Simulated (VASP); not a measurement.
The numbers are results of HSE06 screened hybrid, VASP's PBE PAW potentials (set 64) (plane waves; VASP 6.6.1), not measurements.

A VASP calculation is set up with these files.

File POSCAR:
```
K2S
1
    0.0000000000     3.6554140000     3.6554140000
    3.6554140000     0.0000000000     3.6554140000
    3.6554140000     3.6554140000     0.0000000000
K S
2 1
Direct
  0.7500000000   0.7500000000   0.7500000000
  0.2500000000   0.2500000000   0.2500000000
  0.0000000000   0.0000000000   0.0000000000
```

**INCAR**
```
SYSTEM = K2S
PREC = Accurate; ENCUT = 300; LREAL = .FALSE.
LASPH = .TRUE.; ISYM = 3
EDIFF = 1E-6; NELM = 100; ALGO = Normal
ISMEAR = 0; SIGMA = 0.01
GGA = PE; LHFCALC = .TRUE.; AEXX = 0.25
HFSCREEN = 0.2; PRECFOCK = Fast
ISIF = 2
LWAVE = .FALSE.; LCHARG = .FALSE.
```

**KPOINTS**
```
Automatic mesh
0
Gamma
4 4 4
0 0 0
```

POTCAR, in this order: K_sv S (PBE.64 set). Program: vasp_std.

The resulting files:

File OUTCAR:
```
 ion  position               nearest neighbor table
   1  0.750  0.750  0.750-   3 3.17   3 3.17   3 3.17   3 3.17   2 3.66   2 3.66   2 3.66   2 3.66
                             2 3.66   2 3.66
   2  0.250  0.250  0.250-   3 3.17   3 3.17   3 3.17   3 3.17   1 3.66   1 3.66   1 3.66   1 3.66
                             1 3.66   1 3.66
   3  0.000  0.000  0.000-   1 3.17   1 3.17   1 3.17   1 3.17   2 3.17   2 3.17   2 3.17   2 3.17
  LATTYP: Found a face centered cubic cell.
 ALAT       =     7.3108280000
 Subroutine PRICEL returns:
 Original cell was already a primitive cell.
 Subroutine GETGRP returns: Found 48 space group operations
The static configuration has the point symmetry O_h .
The dynamic configuration has the point symmetry O_h .
 Subroutine INISYM returns: Found 48 space group operations
 Subroutine IBZKPT returns following result:
 Found      8 irreducible k-points:

 Following reciprocal coordinates:
            Coordinates               Weight
  0.000000  0.000000  0.000000      1.000000
  0.250000  0.000000  0.000000      8.000000
  0.500000  0.000000  0.000000      4.000000
  0.250000  0.250000  0.000000      6.000000
  0.500000  0.250000  0.000000     24.000000
 -0.250000  0.250000  0.000000     12.000000
  0.500000  0.500000  0.000000      3.000000
 -0.250000  0.500000  0.250000      6.000000
 Subroutine IBZKPT_HF returns following result:
   k-points           NKPTS =      8   k-points in BZ     NKDIM =     64   number of bands    NBANDS=     16
   number of dos      NEDOS =    301   number of ions     NIONS =      3
   total plane-waves  NPLWV =  27000
   dimension x,y,z NGX =    30 NGY =   30 NGZ =   30
   dimension x,y,z NGXF=    60 NGYF=   60 NGZF=   60
   ions per type =               2   1
   PREC   = accura    normal or accurate (medium, high low for compatibility)
   ISTART =      0    job   : 0-new  1-cont  2-samecut
   ICHARG =      2    charge: 1-file 2-atom 10-const
   ISPIN  =      1    spin polarized calculation?
   LNONCOLLINEAR =      F non collinear calculations
   LSORBIT =      F    spin-orbit coupling
...
```

File OSZICAR:
```
       N       E                     dE             d eps       ncg     rms          rms(c)
DAV:   1    -0.418810919902E+03   -0.41881E+03   -0.86000E+03   264   0.861E+02
DAV:   2    -0.538926674539E+03   -0.12012E+03   -0.11742E+03   312   0.271E+02
DAV:   3    -0.547743829960E+03   -0.88172E+01   -0.88007E+01   496   0.558E+01
DAV:   4    -0.547891089722E+03   -0.14726E+00   -0.14725E+00   376   0.713E+00
DAV:   5    -0.125506297169E+02    0.53534E+03   -0.48580E+00   304   0.268E+01    0.533E+00
DAV:   6    -0.108570252255E+02    0.16936E+01   -0.45734E+00   256   0.102E+01    0.425E+00
DAV:   7    -0.108367649742E+02    0.20260E-01   -0.19401E+00   256   0.516E+00    0.461E+00
DAV:   8    -0.108612923889E+02   -0.24527E-01   -0.16617E-01   328   0.167E+00    0.326E+00
DAV:   9    -0.108506322431E+02    0.10660E-01   -0.20394E-02   360   0.711E-01    0.157E+00
DAV:  10    -0.108505764656E+02    0.55777E-04   -0.87219E-03   336   0.444E-01    0.691E-01
DAV:  11    -0.108521903400E+02   -0.16139E-02   -0.14412E-03   304   0.236E-01    0.382E-01
DAV:  12    -0.108535158765E+02   -0.13255E-02   -0.65485E-04   288   0.154E-01    0.258E-01
DAV:  13    -0.108545375501E+02   -0.10217E-02   -0.43957E-04   256   0.110E-01    0.184E-01
DAV:  14    -0.108552404272E+02   -0.70288E-03   -0.23971E-04   280   0.762E-02    0.132E-01
DAV:  15    -0.108556874736E+02   -0.44705E-03   -0.12746E-04   264   0.541E-02    0.935E-02
DAV:  16    -0.108559610306E+02   -0.27356E-03   -0.73636E-05   264   0.390E-02    0.667E-02
DAV:  17    -0.108561255221E+02   -0.16449E-03   -0.44125E-05   264   0.287E-02    0.471E-02
DAV:  18    -0.108562232666E+02   -0.97744E-04   -0.27044E-05   272   0.214E-02    0.330E-02
DAV:  19    -0.108562808941E+02   -0.57628E-04   -0.16200E-05   224   0.161E-02    0.229E-02
DAV:  20    -0.108563146258E+02   -0.33732E-04   -0.97339E-06   208   0.124E-02    0.158E-02
DAV:  21    -0.108563342957E+02   -0.19670E-04   -0.57601E-06   200   0.948E-03    0.109E-02
DAV:  22    -0.108563456849E+02   -0.11389E-04   -0.33921E-06   208   0.710E-03    0.757E-03
DAV:  23    -0.108563522658E+02   -0.65810E-05   -0.19755E-06   192   0.531E-03    0.524E-03
DAV:  24    -0.108563560447E+02   -0.37789E-05   -0.11522E-06   200   0.401E-03    0.365E-03
DAV:  25    -0.108563582145E+02   -0.21698E-05   -0.66919E-07   192   0.306E-03    0.255E-03
DAV:  26    -0.108563594535E+02   -0.12391E-05   -0.39030E-07   216   0.232E-03    0.180E-03
DAV:  27    -0.108563601607E+02   -0.70717E-06   -0.22337E-07   192   0.178E-03
   1 F= -.10856360E+02 E0= -.10856360E+02  d E =-.156114E-17
```

### OUTCAR
```
------------------------ aborting loop because EDIFF is reached ----------------------------------------
  FORCE on cell =-STRESS in cart. coord.  units (eV):
  Direction    XX          YY          ZZ          XY          YZ          ZX
  --------------------------------------------------------------------------------------
  Total        0.4877056      0.4877056      0.4877056     -0.0000000      0.0000000     -0.0000000
  in kB        7.9988695      7.9988695      7.9988695     -0.0000000      0.0000000     -0.0000000
  external PRESSURE =       7.9988695 kB  Pullay stress =       0.0000000 kB
  volume of cell :       97.69
      direct lattice vectors                 reciprocal lattice vectors
     0.000000000  3.655414000  3.655414000    -0.136783412  0.136783412  0.136783412
     3.655414000  0.000000000  3.655414000     0.136783412 -0.136783412  0.136783412
     3.655414000  3.655414000  0.000000000     0.136783412  0.136783412 -0.136783412
  FREE ENERGIE OF THE ION-ELECTRON SYSTEM (eV)
  ---------------------------------------------------
  free  energy   TOTEN  =       -10.8563601607 eV

  energy  without entropy=      -10.8563601607  energy(sigma->0) =      -10.85636016

  exchange ACFDT corr.  =         0.00000000  see jH, gK, PRB 81, 115126
```
(Selected blocks of OUTCAR.)

At this cut-off the stress carries a Pulay error, which pulls relaxed volumes low.

The structure comes from a computed database's K2S entry; how it stands against other phases isn't given here. The cell was not relaxed at this level.
